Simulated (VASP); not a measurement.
# H10CO6 in VASP: further runs, part 2 of 2

VASP 6.6.1.

**5. Molecular dynamics, r2SCAN+D3(BJ)**

Contents of POSCAR:

```
H10CO6
1.0
    5.4814800000      0.0000000000      0.0000000000
    0.0000000000      5.4814800000      0.0000000000
    0.0000000000      0.0000000000      5.4814800000
O H C
6 10 1
Direct
    0.8111576200      0.3565386500      0.5711766400
    1.0206423500      0.4409174900      1.0179792600
    0.8878605500      0.8738136500      0.2761595300
    0.3440044300      0.6959994200      0.5537487500
    0.3499711000      0.1373141000      0.3308344800
    0.4685671200     -0.0475595800     -0.0135173500
    0.6551873200      0.4327902600      0.5403619400
    0.7985294600      0.1894490100      0.5163164700
    0.9822104600      0.3094636300      1.1285575500
    0.9335939100      0.4030971600      0.8667644700
    0.7271584400      0.8439519100      0.2095716000
    0.9796689000      0.7450573200      0.1954943000
    0.3579599900      0.7512795000      0.7218949600
    0.1937855700      0.6029325200      0.5460920900
    0.3220481600     -0.0332134400      0.3909669000
    0.4549356900      0.3242359600      0.0317786900
    0.4263370400      0.1363035500      0.1047603000
```

Contents of INCAR.step1:

```
PREC     = Accurate       # precision mode
ENCUT    = 520            # plane-wave cutoff, eV
ISMEAR   = -1             # smearing method
SIGMA    = 0.02           # smearing width, eV
LREAL    = Auto         
LASPH    = True           # aspherical terms in the spheres
NELM     = 60             # most SCF steps
ISYM     = 0            
GGA      = PE             # functional
ALGO     = Normal         # electronic algorithm
EDIFF    = 1E-4           # SCF threshold, eV
LWAVE    = True           # write WAVECAR
LCHARG   = False          # write CHGCAR
```

Contents of INCAR.step2:

```
PREC     = Accurate       # precision mode
ENCUT    = 520            # plane-wave cutoff, eV
EDIFF    = 1E-5           # SCF threshold, eV
ISMEAR   = -1             # smearing method
SIGMA    = 0.02           # smearing width, eV
LREAL    = Auto         
LASPH    = True           # aspherical terms in the spheres
NELM     = 60             # most SCF steps
ALGO     = Normal         # electronic algorithm
ISIF     = 2              # what is computed and relaxed
LWAVE    = False          # write WAVECAR
LCHARG   = False          # write CHGCAR
METAGGA  = R2SCAN         # meta-GGA
LMIXTAU  = True         
IVDW     = 12             # dispersion correction
VDW_S6   = 1.0          
VDW_S8   = 0.78981345   
VDW_A1   = 0.49484001   
VDW_A2   = 5.73083694   
IBRION   = 0              # ionic algorithm
NSW      = 40             # ionic steps
POTIM    = 0.75           # step
TEBEG    = 700.0        
TEEND    = 700.0        
ISYM     = 0            
NELMIN   = 4            
RANDOM_SEED= 311329 0 0   
MDALGO   = 3            
LANGEVIN_GAMMA= 20 20 20     
ISTART   = 1
```

Contents of KPOINTS:

```
regular mesh
0
Gamma
  1 1 1
```

Potentials or basis: VASP PAW PBE potentials, release 64 (O, H, C).

The run is started by

```bash
$ cat potpaw_PBE.64/O/POTCAR potpaw_PBE.64/H/POTCAR potpaw_PBE.64/C/POTCAR > POTCAR
$ cp INCAR.step1 INCAR
$ mpirun -np 1 vasp_gam > vasp.out
$ cp INCAR.step2 INCAR
$ mpirun -np 1 vasp_gam > vasp.out
```

OUTCAR:

```text
PREC = Accurate
   ENCUT = 520
   EDIFF = 1E-5
   ISMEAR = -1
   LREAL = Auto
   LASPH = True
   NELM = 60
   ISIF = 2
   METAGGA = R2SCAN
   IVDW = 12
   IBRION = 0
   NSW = 40
   POTIM = 0.75
   TEBEG = 700.0
   ISYM = 0
   NELMIN = 4
   ISTART = 1
 IVDW          = 12

 ion  position               nearest neighbor table
   1  0.811  0.357  0.571-   8 0.97   7 0.97
   2  0.021  0.441  0.018-   9 0.96  10 0.98
   3  0.888  0.874  0.276-  11 0.97  12 0.97
   4  0.344  0.696  0.554-  14 0.97  13 0.97
   5  0.350  0.137  0.331-  15 1.00  17 1.31
   6  0.469  0.952  0.986-  17 1.22
   7  0.655  0.433  0.540-   1 0.97
   8  0.799  0.189  0.516-   1 0.97
   9  0.982  0.309  0.129-   2 0.96
  10  0.934  0.403  0.867-   2 0.98
  11  0.727  0.844  0.210-   3 0.97
  12  0.980  0.745  0.195-   3 0.97
  13  0.358  0.751  0.722-   4 0.97
  14  0.194  0.603  0.546-   4 0.97
  15  0.322  0.967  0.391-   5 1.00
  16  0.455  0.324  0.032-  17 1.12
  17  0.426  0.136  0.105-  16 1.12   6 1.22   5 1.31

IMPORTANT INFORMATION: All symmetrisations will be switched off!
NOSYMM: (Re-)initialisation of all symmetry stuff for point group C_1.

----------------------------------------------------------------------------------------

                                     Primitive cell

  volume of cell :     164.7000

  direct lattice vectors                    reciprocal lattice vectors
     5.481480000  0.000000000  0.000000000     0.182432482  0.000000000  0.000000000
     0.000000000  5.481480000  0.000000000     0.000000000  0.182432482  0.000000000
     0.000000000  0.000000000  5.481480000     0.000000000  0.000000000  0.182432482

  length of vectors
     5.481480000  5.481480000  5.481480000     0.182432482  0.182432482  0.182432482

  position of ions in fractional coordinates (direct lattice)
     0.811157620  0.356538650  0.571176640
     0.020642350  0.440917490  0.017979260
     0.887860550  0.873813650  0.276159530
     0.344004430  0.695999420  0.553748750
     0.349971100  0.137314100  0.330834480
     0.468567120  0.952440420  0.986482650
[... 9 lines left out ...]
     0.454935690  0.324235960  0.031778690
     0.426337040  0.136303550  0.104760300

  ion indices of the primitive-cell ions
   primitive index   ion index
                 1           1
                 2           2
                 3           3
                 4           4
                 5           5
                 6           6
[... 9 lines left out ...]
                16          16
                17          17

----------------------------------------------------------------------------------------

 KPOINTS: regular mesh

Automatic generation of k-mesh.
 Grid dimensions read from file:
 generate k-points for:    1    1    1

 Generating k-lattice:

  Cartesian coordinates                     Fractional coordinates (reciprocal lattice)
     0.182432482  0.000000000  0.000000000     1.000000000  0.000000000  0.000000000
     0.000000000  0.182432482  0.000000000     0.000000000  1.000000000  0.000000000
     0.000000000  0.000000000  0.182432482     0.000000000  0.000000000  1.000000000

  Length of vectors
     0.182432482  0.182432482  0.182432482

  Shift w.r.t. Gamma in fractional coordinates (k-lattice)
     0.000000000  0.000000000  0.000000000

 Subroutine IBZKPT returns following result:
 ===========================================

 Found      1 irreducible k-points:

 Following reciprocal coordinates:
            Coordinates               Weight
  0.000000  0.000000  0.000000      1.000000
   k-points           NKPTS =      1   k-points in BZ     NKDIM =      1   number of bands    NBANDS=     34
   number of dos      NEDOS =    301   number of ions     NIONS =     17
   total plane-waves  NPLWV =  74088
   dimension x,y,z NGX =    42 NGY =   42 NGZ =   42
   dimension x,y,z NGXF=    84 NGYF=   84 NGZF=   84
   ions per type =               6  10   1
   NGX,Y,Z   is equivalent  to a cutoff of  12.74, 12.74, 12.74 a.u.
   NGXF,Y,Z  is equivalent  to a cutoff of  25.48, 25.48, 25.48 a.u.
 SYSTEM =  unknown system
   PREC   = accura    normal or accurate (medium, high low for compatibility)
   ISTART =      1    job   : 0-new  1-cont  2-samecut
   ICHARG =      0    charge: 1-file 2-atom 10-const
   ISPIN  =      1    spin polarized calculation?
   LNONCOLLINEAR =      F non collinear calculations
   LSORBIT =      F    spin-orbit coupling
   LASPH  =      T    aspherical Exc in radial PAW
   ENCUT  =  520.0 eV  38.22 Ry    6.18 a.u.  10.19 10.19 10.19*2*pi/ulx,y,z
   NELM   =     60;   NELMIN=  4; NELMDL=  0     # of ELM steps
   EDIFF  = 0.1E-04   stopping-criterion for ELM
   LREAL  =      T    real-space projection
   EDIFFG = 0.1E-03   stopping-criterion for IOM
   NSW    =     40    number of steps for IOM
   IBRION =      0    ionic relax: 0-MD 1-quasi-New 2-CG
   NFREE  =      0    steps in history (QN), initial steepest desc. (CG)
   ISIF   =      2    stress and relaxation
   ISYM   =      0    0-nonsym 1-usesym 2-fastsym
   POTIM  = 0.7500    time-step for ionic-motion
   TEBEG  =  700.0;   TEEND  = 700.0 temperature during run
   PSTRESS=    0.0 pullay stress
   NELECT =      50.0000    total number of electrons
   NUPDOWN=      -1.0000    fix difference up-down
   EMIN   =  10.00;   EMAX   =-10.00  energy-range for DOS
   EFERMI =   0.00;   METHOD = LEGACY
   ISMEAR =    -1;   SIGMA  =   0.02  broadening in eV -4-tet -1-fermi 0-gaus
   EFERMI_NEDOS =   21; number of points for ismear=-14 and -15
   IALGO  =     38    algorithm
   IMIX   =      4    mixing-type and parameters
     AMIX     =   0.40;   BMIX     =  1.00
     AMIX_MAG =   1.60;   BMIX_MAG =  1.00
  volume/ion in A,a.u.               =       9.69        65.38
  Fermi-wavevector in a.u.,A,eV,Ry     =   1.100273  2.079214 16.471213  1.210600
  Thomas-Fermi vector in A             =   2.236681
   LORBIT       =      0    0 simple, 1 ext, 2 COOP (PROOUT), +10 PAW based schemes
   METAGGA = R2SCAN    functional components
   LHFCALC =     F    Hartree Fock is set to
   AEXX    =    0.0000 exact exchange contribution
   IVDW    =    12    specifies the selected vdW correction
   LEPSILON=     F    determine dielectric tensor
   LRPA    =     F    only Hartree local field effects (RPA)
 molecular dynamics for ions
 non-spin polarized calculation
  energy-cutoff  :      520.00
  volume of cell :      164.70
 maximum number of plane-waves:      2193
 NGX is ok and might be reduce to    42
   NGX = 21   NGY = 21   NGZ = 21

--------------------------------------- Ionic step        1  -------------------------------------------

 number of electron      50.0000000 magnetization

 Free energy of the ion-electron system (eV)
  ---------------------------------------------------
  ext. energy  EPLUGINS =         0.00000000
  ---------------------------------------------------
  free energy    TOTEN  =       -96.37657162 eV

  energy without entropy =      -96.37657162  energy(sigma->0) =      -96.37657162

------------------------ aborting loop because EDIFF is reached ----------------------------------------

 Edisp (eV)   -0.34681

 E8    (eV) :    -0.0527
[... 176 lines left out ...]
  ENERGY OF THE ELECTRON-ION-THERMOSTAT SYSTEM (eV)
  ---------------------------------------------------
% ion-electron   TOTEN  =       -96.553423  see above
  kinetic energy EKIN   =         1.367815
  kin. lattice  EKIN_LAT=         0.000000  (temperature  622.46 K)
  nose potential ES     =         0.000000
  nose kinetic   EPS    =         0.000000
  ---------------------------------------------------
  total energy   ETOTAL =       -95.185608 eV

[... ionic steps 4 to 37 ...]

--------------------------------------- Ionic step       38  -------------------------------------------

 number of electron      50.0000005 magnetization

------------------------ aborting loop because EDIFF is reached ----------------------------------------
[... 125 lines left out ...]
--------------------------------------- Ionic step       40  -------------------------------------------

 number of electron      50.0000008 magnetization

 Free energy of the ion-electron system (eV)
  ---------------------------------------------------
  ext. energy  EPLUGINS =         0.00000000
  ---------------------------------------------------
  free energy    TOTEN  =       -95.48137484 eV

  energy without entropy =      -95.48137484  energy(sigma->0) =      -95.48137484

 E-fermi :  -2.7263     XC(G=0):  -7.7415

 val. band max:       -3.2889075586   @ k =   0.0000   0.0000   0.0000
 cond. band min:       2.2090105791   @ k =   0.0000   0.0000   0.0000
 fundamental gap:      5.4979181377
 Fermi energy:        -2.7262948605

 k-point     1 :       0.0000    0.0000    0.0000
  band No.  band energies     occupation
      1     -25.8370      2.00000
      2     -23.2623      2.00000
      3     -23.1645      2.00000
      4     -22.7736      2.00000
      5     -22.6518      2.00000
      6     -22.2374      2.00000
[... 80 lines left out ...]
  ENERGY OF THE ELECTRON-ION-THERMOSTAT SYSTEM (eV)
  ---------------------------------------------------
% ion-electron   TOTEN  =       -95.827790  see above
  kinetic energy EKIN   =         1.385742
  kin. lattice  EKIN_LAT=         0.000000  (temperature  630.62 K)
  nose potential ES     =         0.000000
  nose kinetic   EPS    =         0.000000
  ---------------------------------------------------
  total energy   ETOTAL =       -94.442048 eV
```

Run time: 43 min. Hardware: 1 thread of Intel Xeon 8259CL, shared host; peak memory 0.28 GiB.

What came out:

```yaml
Dispersion_energy_per_atom: -0.020 eV
```

Step by step:
| step | potential energy change (eV) | largest force (eV/Å) | pressure (GPa) | volume (Å³) | temperature (K) |
| --- | --- | --- | --- | --- | --- |
| 1 | 0.0000 | 0.5890 | -1.19 | 164.70 | 702 |
| 2 | 0.0429 | 0.9573 | -2.10 | 164.70 | 681 |
| 3 | 0.1700 | 1.7471 | -2.89 | 164.70 | 622 |
| 4 | 0.3126 | 2.1742 | -3.50 | 164.70 | 550 |
| 5 | 0.4141 | 2.6107 | -4.11 | 164.70 | 501 |
| 6 | 0.4757 | 2.9777 | -4.24 | 164.70 | 488 |
| 7 | 0.5329 | 3.2558 | -3.81 | 164.70 | 452 |
| 8 | 0.6023 | 3.5392 | -3.04 | 164.70 | 398 |
| 9 | 0.6898 | 3.6740 | -2.26 | 164.70 | 341 |
| 10 | 0.7366 | 3.8827 | -1.71 | 164.70 | 307 |
| 11 | 0.6780 | 3.4849 | -1.71 | 164.70 | 333 |
| 12 | 0.5521 | 3.2195 | -2.27 | 164.70 | 403 |
| 13 | 0.4787 | 2.8263 | -3.13 | 164.70 | 469 |
| 14 | 0.4874 | 2.4342 | -4.08 | 164.70 | 503 |
| 15 | 0.5266 | 2.4899 | -4.51 | 164.70 | 497 |
| 16 | 0.5734 | 2.7043 | -4.38 | 164.70 | 482 |
| 17 | 0.6128 | 2.8411 | -3.92 | 164.70 | 444 |
| 18 | 0.6525 | 2.8691 | -3.15 | 164.70 | 417 |
| 19 | 0.6974 | 2.4526 | -1.83 | 164.70 | 409 |
| 20 | 0.7701 | 3.0530 | -0.35 | 164.70 | 365 |
| 21 | 0.8376 | 2.9331 | 0.82 | 164.70 | 341 |
| 22 | 0.9002 | 2.9085 | 1.50 | 164.70 | 342 |
| 23 | 0.9244 | 3.4009 | 1.49 | 164.70 | 357 |
| 24 | 0.8979 | 2.7870 | 0.61 | 164.70 | 388 |
| 25 | 0.8513 | 2.8373 | -0.89 | 164.70 | 433 |
| 26 | 0.8547 | 2.9835 | -2.31 | 164.70 | 449 |
| 27 | 0.9261 | 2.8345 | -3.36 | 164.70 | 428 |
| 28 | 0.9696 | 2.5284 | -3.47 | 164.70 | 431 |
| 29 | 0.9574 | 2.6057 | -2.88 | 164.70 | 450 |
| 30 | 0.9146 | 2.1980 | -1.72 | 164.70 | 462 |
| 31 | 0.8918 | 2.7929 | -0.14 | 164.70 | 492 |
| 32 | 0.9312 | 3.6305 | 1.56 | 164.70 | 483 |
| 33 | 1.0031 | 4.2233 | 2.84 | 164.70 | 418 |
| 34 | 1.0430 | 4.4935 | 3.14 | 164.70 | 393 |
| 35 | 0.9690 | 4.4128 | 2.40 | 164.70 | 460 |
| 36 | 0.8635 | 4.0187 | 0.84 | 164.70 | 508 |
| 37 | 0.8703 | 3.4201 | -1.05 | 164.70 | 531 |
| 38 | 0.9436 | 2.6269 | -2.53 | 164.70 | 556 |
| 39 | 0.9644 | 2.7461 | -3.36 | 164.70 | 575 |
| 40 | 0.8956 | 2.7589 | -3.51 | 164.70 | 631 |

Caveat: the k points lie up to 1.15 Å⁻¹ apart, too coarse for converged energies, forces and pressures; the PAW data sets were made with another functional, which shifts forces and pressure a little.

**6. Molecular dynamics, r2SCAN+D3(BJ)**

Contents of POSCAR:

```
H10CO6
1.0
    5.4814800000      0.0000000000      0.0000000000
    0.0000000000      5.4814800000      0.0000000000
    0.0000000000      0.0000000000      5.4814800000
O H C
6 10 1
Direct
    0.8524763000      0.3094597700      0.5688316700
    1.0686377400      0.4295692400      1.0184207200
    0.9034516900      0.9075428200      0.2499460100
    0.3437164000      0.7428327800      0.6050512600
    0.3632069500      0.2108247900      0.3119312800
    0.4999052100      0.0180536000     -0.0452800900
    0.7294937200      0.4034659100      0.6439146900
    0.8014577900      0.1515230900      0.4976305000
    1.0040112400      0.3204175600      1.1527777300
    1.0008068400      0.3635885800      0.8564567500
    0.8164392900      0.8298315700      0.1031486300
    0.9343314800      0.7462331800      0.3196974100
    0.3480396400      0.6706154800      0.7778373400
    0.2917407900      0.6120719000      0.5076660300
    0.3811991000      0.0411854900      0.3664281300
    0.5544499700      0.3960679600      0.0359389300
    0.4665685600      0.2047261400      0.0897826500
```

Contents of INCAR.step1:

```
ALGO = Normal ; EDIFF = 1E-4
ENCUT = 520 ; GGA = PE
ISMEAR = -1 ; ISYM = 0
LASPH = T ; LCHARG = F
LREAL = Auto ; LWAVE = T
NBANDS = 39 ; NELM = 80
PREC = Accurate ; SIGMA = 0.02
```

Contents of INCAR.step2:

```
ALGO = Normal ; EDIFF = 1E-5
ENCUT = 520 ; IBRION = 0
ISIF = 2 ; ISMEAR = -1
ISTART = 1 ; ISYM = 0
IVDW = 12 ; LANGEVIN_GAMMA = 50 50 50
LASPH = T ; LCHARG = T
LMIXTAU = T ; LREAL = Auto
LWAVE = F ; MDALGO = 3
METAGGA = R2SCAN ; NBANDS = 39
NELM = 80 ; NELMIN = 4
NSW = 40 ; POTIM = 0.5
PREC = Accurate ; RANDOM_SEED = 971220 0 0
SIGMA = 0.02 ; TEBEG = 700.0
TEEND = 700.0 ; VDW_A1 = 0.49484001
VDW_A2 = 5.73083694 ; VDW_S6 = 1.0
VDW_S8 = 0.78981345
```

Contents of KPOINTS:

```
k-points
0
Gamma
  1 1 1
```

Potentials or basis: VASP PAW PBE potentials, release 64 (O, H, C).

The run is started by

```bash
$ cat potpaw_PBE.64/O/POTCAR potpaw_PBE.64/H/POTCAR potpaw_PBE.64/C/POTCAR > POTCAR
$ cp INCAR.step1 INCAR
$ mpirun -np 1 vasp_gam > vasp.out
$ cp INCAR.step2 INCAR
$ mpirun -np 1 vasp_gam > vasp.out
```

It took 46 min on 1 thread of Intel Xeon 8259CL, shared host; peak memory 0.28 GiB.

It converged, with:

| Property | Result |
| --- | --- |
| Dispersion energy per atom | -0.020 eV |

Caveat: the k points lie up to 1.15 Å⁻¹ apart, too coarse for converged energies, forces and pressures; the PAW data sets were made with another functional, which shifts forces and pressure a little.

**7. The runs side by side**

```csv
task,cell,pressure (GPa),largest force (eV/Å)
single point,"as given, atomic positions A",1.2,3.49
single point,"as given, atomic positions B",3.5,5.90
single point,"as given, atomic positions C",-0.7,3.41
molecular dynamics,"as given, atomic positions D",-,-
molecular dynamics,"as given, atomic positions E",-,-
```

Alike in all rows: level r2SCAN+D3(BJ); potentials or basis VASP PAW PBE potentials, release 64 (O, H, C); no spin polarisation; k mesh 1 × 1 × 1; cutoff (eV) 520; smearing fermi-dirac 0.02 eV.

Caveats: all runs use coarse meshes; the PAW data sets were made with another functional, which shifts forces and pressure a little; the atoms stand as in a frame of molecular dynamics (at least some runs).

Absolute energies hang on the potentials; compare differences alone.
